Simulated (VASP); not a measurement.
# InRh3 (P6/mmm) in VASP: notebook

Runs on InRh3. Level: PBE. Tasks: single point.

Everything below comes from runs of VASP 6.6.1. Logs are shortened: lines on timing, memory, paths and dates and some standing lists are left out, and cuts for length are marked.

## (1) The cell of the first run

Symmetry: P6/mmm, No. 191, hexagonal system. Conventional cell: a = 5.210 Å, b = 5.210 Å, c = 2.781 Å, α = 90.00°, β = 90.00°, γ = 120.00°. Within 3.7 Å of In (site symmetry 6/mmm) lie 2 In at 2.78 Å and 12 Rh at 2.95 Å. Within 3.4 Å of Rh (site symmetry mmm) lie 6 Rh at 2.60 to 2.78 Å and 4 In at 2.95 Å.

The cell was generated, and may not be a known phase.

## (2) Single point, PBE

Contents of INCAR:

```
SYSTEM = InRh3
PREC = Accurate
ENCUT = 500
EDIFF = 1E-6
ISMEAR = 0
SIGMA = 0.1
LREAL = .False.
LASPH = .True.
NELM = 120
ALGO = Normal
ISIF = 2
LWAVE = .False.
LCHARG = .False.
GGA = PE
NBANDS = 37
GGA_COMPAT = .False.
```

Contents of KPOINTS:

```
regular mesh
0
Gamma
  12 12 16
  0 0 0
```

Contents of POSCAR:

```
InRh3
1.0
    5.2096807995      0.0000000000      0.0000000000
   -2.6048403998      4.5117159180      0.0000000000
    0.0000000000      0.0000000000      2.7811092823
In Rh
1 3
Direct
    0.0000000000      0.0000000000      0.5000000000
    0.5000000000      0.0000000000      0.0000000000
    0.0000000000      0.5000000000      0.0000000000
    0.5000000000      0.5000000000      0.0000000000
```

Potentials or basis: VASP PAW PBE potentials, release 64 (In_d, Rh_pv).

Launch:

```console
$ cat potpaw_PBE.64/In_d/POTCAR potpaw_PBE.64/Rh_pv/POTCAR > POTCAR
$ mpirun -np 1 vasp_std > vasp.out
```

OUTCAR:

```text
SYSTEM = InRh3
   PREC = Accurate
   ENCUT = 500
   EDIFF = 1E-6
   ISMEAR = 0
   LREAL = .False.
   LASPH = .True.
   NELM = 120
   ISIF = 2
   GGA = PE

 ion  position               nearest neighbor table
   1  0.000  0.000  0.500-   4 2.95   4 2.95   4 2.95   4 2.95   2 2.95   2 2.95   2 2.95   2 2.95
                             3 2.95   3 2.95   3 2.95   3 2.95
   2  0.500  0.000  0.000-   3 2.60   3 2.60   4 2.60   4 2.60   1 2.95   1 2.95   1 2.95   1 2.95

   3  0.000  0.500  0.000-   2 2.60   2 2.60   4 2.60   4 2.60   1 2.95   1 2.95   1 2.95   1 2.95

   4  0.500  0.500  0.000-   3 2.60   3 2.60   2 2.60   2 2.60   1 2.95   1 2.95   1 2.95   1 2.95

  LATTYP: Found a hexagonal cell.
 ALAT       =     5.2096807995
 C/A-ratio  =     0.5338348719

  Lattice vectors:

 A1 = (   5.2096807995,   0.0000000000,   0.0000000000)
 A2 = (  -2.6048403998,   4.5117159180,   0.0000000000)
 A3 = (   0.0000000000,   0.0000000000,   2.7811092823)

Analysis of symmetry for initial positions (statically):
=====================================================================
 Subroutine PRICEL returns:
 Original cell was already a primitive cell.

 Routine SETGRP: Setting up the symmetry group for a
 hexagonal supercell.

 Subroutine GETGRP returns: Found 24 space group operations
 (whereof 24 operations were pure point group operations)
 out of a pool of 24 trial point group operations.

The static configuration has the point symmetry D_6h.

Analysis of symmetry for dynamics (positions and initial velocities):
=====================================================================
 Subroutine PRICEL returns:
 Original cell was already a primitive cell.

 Routine SETGRP: Setting up the symmetry group for a
 hexagonal supercell.

 Subroutine GETGRP returns: Found 24 space group operations
 (whereof 24 operations were pure point group operations)
 out of a pool of 24 trial point group operations.

The dynamic configuration has the point symmetry D_6h.

 Subroutine INISYM returns: Found 24 space group operations
 (whereof 24 operations are pure point group operations),
 and found     1 'primitive' translations

----------------------------------------------------------------------------------------

                                     Primitive cell

  volume of cell :      65.3689

  direct lattice vectors                    reciprocal lattice vectors
     5.209680800  0.000000000  0.000000000     0.191950340  0.110822580  0.000000000
    -2.604840400  4.511715918  0.000000000     0.000000000  0.221645161  0.000000000
     0.000000000  0.000000000  2.781109282     0.000000000  0.000000000  0.359568754

  length of vectors
     5.209680800  5.209680800  2.781109282     0.221645161  0.221645161  0.359568754

  position of ions in fractional coordinates (direct lattice)
     0.000000000  0.000000000  0.500000000
     0.500000000  0.000000000  0.000000000
     0.000000000  0.500000000  0.000000000
     0.500000000  0.500000000  0.000000000

  ion indices of the primitive-cell ions
   primitive index   ion index
                 1           1
                 2           2
                 3           3
                 4           4

----------------------------------------------------------------------------------------

 KPOINTS: regular mesh

Automatic generation of k-mesh.
 Grid dimensions read from file:
 generate k-points for:   12   12   16

 Generating k-lattice:

  Cartesian coordinates                     Fractional coordinates (reciprocal lattice)
     0.015995862  0.009235215  0.000000000     0.083333333  0.000000000  0.000000000
     0.000000000  0.018470430  0.000000000     0.000000000  0.083333333  0.000000000
     0.000000000  0.000000000  0.022473047     0.000000000  0.000000000  0.062500000

  Length of vectors
     0.018470430  0.018470430  0.022473047

  Shift w.r.t. Gamma in fractional coordinates (k-lattice)
     0.000000000  0.000000000  0.000000000

 Subroutine IBZKPT returns following result:
 ===========================================

 Found    171 irreducible k-points:

 Following reciprocal coordinates:
            Coordinates               Weight
  0.000000  0.000000  0.000000      1.000000
  0.083333  0.000000  0.000000      6.000000
  0.166667  0.000000  0.000000      6.000000
  0.250000  0.000000  0.000000      6.000000
  0.333333  0.000000  0.000000      6.000000
  0.416667 -0.000000  0.000000      6.000000
[... 16 lines left out ...]
  0.250000  0.000000  0.062500     12.000000
  0.333333  0.000000  0.062500     12.000000
 [... further k-points ...]
   k-points           NKPTS =    171   k-points in BZ     NKDIM =    171   number of bands    NBANDS=     37
   number of dos      NEDOS =    301   number of ions     NIONS =      4
   total plane-waves  NPLWV =  32000
   dimension x,y,z NGX =    40 NGY =   40 NGZ =   20
   dimension x,y,z NGXF=    80 NGYF=   80 NGZF=   40
   ions per type =               1   3
   NGX,Y,Z   is equivalent  to a cutoff of  12.76, 12.76, 11.96 a.u.
   NGXF,Y,Z  is equivalent  to a cutoff of  25.53, 25.53, 23.91 a.u.
 SYSTEM =  InRh3
   PREC   = accura    normal or accurate (medium, high low for compatibility)
   ISTART =      0    job   : 0-new  1-cont  2-samecut
   ICHARG =      2    charge: 1-file 2-atom 10-const
   ISPIN  =      1    spin polarized calculation?
   LNONCOLLINEAR =      F non collinear calculations
   LSORBIT =      F    spin-orbit coupling
   LASPH  =      T    aspherical Exc in radial PAW
   ENCUT  =  500.0 eV  36.75 Ry    6.06 a.u.   9.50  9.50  5.07*2*pi/ulx,y,z
   NELM   =    120;   NELMIN=  2; NELMDL= -5     # of ELM steps
   EDIFF  = 0.1E-05   stopping-criterion for ELM
   LREAL  =      F    real-space projection
   EDIFFG = 0.1E-04   stopping-criterion for IOM
   NSW    =      0    number of steps for IOM
   IBRION =     -1    ionic relax: 0-MD 1-quasi-New 2-CG
   NFREE  =      0    steps in history (QN), initial steepest desc. (CG)
   ISIF   =      2    stress and relaxation
   ISYM   =      2    0-nonsym 1-usesym 2-fastsym
   POTIM  = 0.5000    time-step for ionic-motion
   TEBEG  =    0.0;   TEEND  =   0.0 temperature during run
   PSTRESS=    0.0 pullay stress
   NELECT =      58.0000    total number of electrons
   NUPDOWN=      -1.0000    fix difference up-down
   EMIN   =  10.00;   EMAX   =-10.00  energy-range for DOS
   EFERMI =   0.00;   METHOD = LEGACY
   ISMEAR =     0;   SIGMA  =   0.10  broadening in eV -4-tet -1-fermi 0-gaus
   EFERMI_NEDOS =   21; number of points for ismear=-14 and -15
   IALGO  =     38    algorithm
   IMIX   =      4    mixing-type and parameters
     AMIX     =   0.40;   BMIX     =  1.00
     AMIX_MAG =   1.60;   BMIX_MAG =  1.00
  volume/ion in A,a.u.               =      16.34       110.28
  Fermi-wavevector in a.u.,A,eV,Ry     =   1.573115  2.972757 33.670220  2.474691
  Thomas-Fermi vector in A             =   2.674448
   LORBIT       =      0    0 simple, 1 ext, 2 COOP (PROOUT), +10 PAW based schemes
   GGA     = PE    functional components
   LHFCALC =     F    Hartree Fock is set to
   AEXX    =    0.0000 exact exchange contribution
   IVDW    =     0    specifies the selected vdW correction
   LEPSILON=     F    determine dielectric tensor
   LRPA    =     F    only Hartree local field effects (RPA)
 non-spin polarized calculation
 Gauss-broadening in eV      SIGMA  =   0.10
  energy-cutoff  :      500.00
  volume of cell :       65.37
 maximum number of plane-waves:      1688
 NGX is ok and might be reduce to    40
   NGX = 19   NGY = 19   NGZ = 11

 number of electron      57.9999996 magnetization

 Free energy of the ion-electron system (eV)
  ---------------------------------------------------
  ext. energy  EPLUGINS =         0.00000000
  ---------------------------------------------------
  free energy    TOTEN  =       -23.43365561 eV

  energy without entropy =      -23.40660641  energy(sigma->0) =      -23.42013101

 E-fermi :  10.2035     XC(G=0): -12.8131

 val. band max:       10.2023868219   @ k =   0.4167   0.0833   0.3750
 cond. band min:      10.2052742991   @ k =   0.4167   0.1667   0.3125
 fundamental gap:      0.0028874772
 Fermi energy:        10.2034683350

 k-point     1 :       0.0000    0.0000    0.0000
  band No.  band energies     occupation
      1     -36.3146      2.00000
      2     -35.9880      2.00000
      3     -35.9880      2.00000
      4     -35.6111      2.00000
      5     -35.5918      2.00000
      6     -35.5843      2.00000
[... 29 lines left out ...]
     36      17.2274      0.00000
     37      20.8202      0.00000

 k-point     2 :       0.0833    0.0000    0.0000
  band No.  band energies     occupation
      1     -36.3056      2.00000
      2     -35.9870      2.00000
      3     -35.9816      2.00000
      4     -35.6156      2.00000
      5     -35.5951      2.00000
      6     -35.5907      2.00000
[... 29 lines left out ...]
     36      17.4729      0.00000
     37      20.9267      0.00000

 k-point     3 :       0.1667    0.0000    0.0000
  band No.  band energies     occupation
      1     -36.2798      2.00000
      2     -35.9836      2.00000
      3     -35.9627      2.00000
      4     -35.6317      2.00000
      5     -35.6265      2.00000
      6     -35.5901      2.00000
[... 29 lines left out ...]
     36      18.1445      0.00000
     37      21.2340      0.00000

 k-point     4 :       0.2500    0.0000    0.0000
  band No.  band energies     occupation
      1     -36.2414      2.00000
      2     -35.9761      2.00000
      3     -35.9326      2.00000
      4     -35.6754      2.00000
      5     -35.6609      2.00000
      6     -35.5921      2.00000
[... 29 lines left out ...]
     36      19.1202      0.00000
     37      21.7433      0.00000
[... 683 lines left out ...]
      1     -36.2785      2.00000
      2     -35.9825      2.00000
      3     -35.9616      2.00000
      4     -35.6308      2.00000
      5     -35.6257      2.00000
      6     -35.5984      2.00000
[... 29 lines left out ...]
     36      18.1785      0.00000
     37      20.4903      0.00000

 k-point    23 :       0.2500    0.0000    0.0625
  band No.  band energies     occupation
      1     -36.2401      2.00000
      2     -35.9750      2.00000
      3     -35.9315      2.00000
      4     -35.6746      2.00000
      5     -35.6600      2.00000
      6     -35.5934      2.00000
[... 29 lines left out ...]
     36      19.1783      0.00000
     37      20.8490      0.00000

 k-point    24 :       0.3333    0.0000    0.0625
  band No.  band energies     occupation
      1     -36.1972      2.00000
      2     -35.9598      2.00000
      3     -35.8921      2.00000
      4     -35.7355      2.00000
      5     -35.6995      2.00000
      6     -35.5921      2.00000
[... 29 lines left out ...]
     36      20.3553      0.00000
     37      20.7443      0.00000

 [... further k-points ...]

------------------------ aborting loop because EDIFF is reached ----------------------------------------

  FORCE on cell =-STRESS in cart. coord.  units (eV):
  Direction    XX          YY          ZZ          XY          YZ          ZX
  --------------------------------------------------------------------------------------
  -------------------------------------------------------------------------------------
  Total        0.0426279      0.0426279      0.0288835     -0.0000000     -0.0000000      0.0000000
  in kB        1.0448006      1.0448006      0.7079288     -0.0000000     -0.0000000      0.0000000
  external PRESSURE =       0.9325100 kB  Pullay stress =       0.0000000 kB

 VOLUME and BASIS-vectors are now :
 -----------------------------------------------------------------------------
  energy-cutoff  :      500.00
  volume of cell :       65.37
      direct lattice vectors                 reciprocal lattice vectors
     5.209680800  0.000000000  0.000000000     0.191950340  0.110822580  0.000000000
    -2.604840400  4.511715918  0.000000000     0.000000000  0.221645161  0.000000000
     0.000000000  0.000000000  2.781109282     0.000000000  0.000000000  0.359568754

 POSITION                                       TOTAL-FORCE (eV/Angst)
 -----------------------------------------------------------------------------------
      0.00000      0.00000      1.39055        -0.000000      0.000000      0.000000
      2.60484      0.00000      0.00000        -0.000000      0.000000      0.000000
     -1.30242      2.25586      0.00000        -0.000000      0.000000      0.000000
      1.30242      2.25586      0.00000         0.000000      0.000000      0.000000
 -----------------------------------------------------------------------------------
    total drift:                               -0.000000      0.000000     -0.000000

  FREE ENERGIE OF THE ION-ELECTRON SYSTEM (eV)
  ---------------------------------------------------
  free  energy   TOTEN  =       -23.4336556112 eV

  energy  without entropy=      -23.4066064076  energy(sigma->0) =      -23.42013101
```

It took 9.5 min on 1 thread of Oxide Virtual Turin-like, shared host; peak memory 0.38 GiB.

Results:

| Item | Value |
| --- | --- |
| Free energy | -23.4337 eV |
| Pressure | 0.1 GPa |
| Band gap on the k mesh | zero (bands 29 and 30 overlap by 2.14 eV) |

Caveat: spin-orbit coupling is left out, which moves the levels of the heavy elements.

## (3) Single point, PBE

Contents of INCAR:

```
SYSTEM = InRh3
ALGO = Normal ; EDIFF = 1E-6
ENCUT = 500 ; GGA = PE
GGA_COMPAT = .False. ; ISIF = 2
ISMEAR = 0 ; LASPH = .True.
LCHARG = .False. ; LREAL = .False.
LWAVE = .False. ; NBANDS = 68
NELM = 120 ; PREC = Accurate
SIGMA = 0.2
```

Contents of KPOINTS:

```
k-points
0
Gamma
  8 4 4
  0 0 0
```

Contents of POSCAR:

```
InRh3
1.0
    0.0000000000      0.0000000000      2.7811092823
    5.2096807995      0.0000000000      0.0000000000
   -0.0000000001      9.0234318360      0.0000000000
In Rh
2 6
Direct
    0.5000000000      0.0000000000      0.0000000000
    0.5000000000      0.5000000000      0.5000000000
    0.0000000000      0.5000000000      0.0000000000
    1.0000000000      0.0000000000      0.5000000000
    1.0000000000      0.7500000000      0.2500000000
    1.0000000000      0.2500000000      0.7500000000
    0.0000000000      0.2500000000      0.2500000000
    1.0000000000      0.7500000000      0.7500000000
```

Potentials or basis: VASP PAW PBE potentials, release 64 (In_d, Rh_pv).

Launch:

```console
$ cat potpaw_PBE.64/In_d/POTCAR potpaw_PBE.64/Rh_pv/POTCAR > POTCAR
$ mpirun -np 1 vasp_std > vasp.out
```

Run time: 7.6 min. Hardware: 1 thread of Oxide Virtual Turin-like, shared host; peak memory 0.36 GiB.

Results (log left out):

```
Free energy            : -46.9354 eV
Pressure               : 0.3 GPa
Band gap on the k mesh : zero (bands 58 and 59 overlap by 2.10 eV)
```

Stress tensor (GPa, compression positive):
```
 0.71  0.00  0.00
 0.00  0.53  0.00
 0.00  0.00 -0.32
```

Levels at points of the mesh, in eV from the Fermi level:
```csv
k point,band 55,band 56,band 57,band 58,band 59,band 60,band 61,band 62
"(0.00, 0.00, 0.00)",-0.62,-0.62,-0.61,-0.50,0.14,0.41,0.42,0.50
"(0.50, 0.00, 0.00)",-0.37,0.91,0.99,1.53,1.54,1.56,1.56,1.71
"(0.00, 0.50, 0.00)",-0.67,-0.67,-0.29,-0.29,-0.14,-0.14,0.00,0.00
"(0.50, 0.50, 0.00)",0.21,0.21,0.69,0.69,0.85,0.85,1.35,1.35
"(0.00, 0.00, 0.50)",-0.19,-0.19,-0.06,-0.06,0.07,0.07,0.45,0.45
"(0.50, 0.00, 0.50)",0.42,0.42,0.50,0.50,1.33,1.33,1.56,1.56
"(0.00, 0.50, 0.50)",-0.65,-0.65,-0.61,-0.61,-0.50,-0.50,0.40,0.40
"(0.50, 0.50, 0.50)",-0.36,-0.36,0.91,0.91,0.99,0.99,1.53,1.53
```

Caveat: spin-orbit coupling is left out, which moves the levels of the heavy elements.
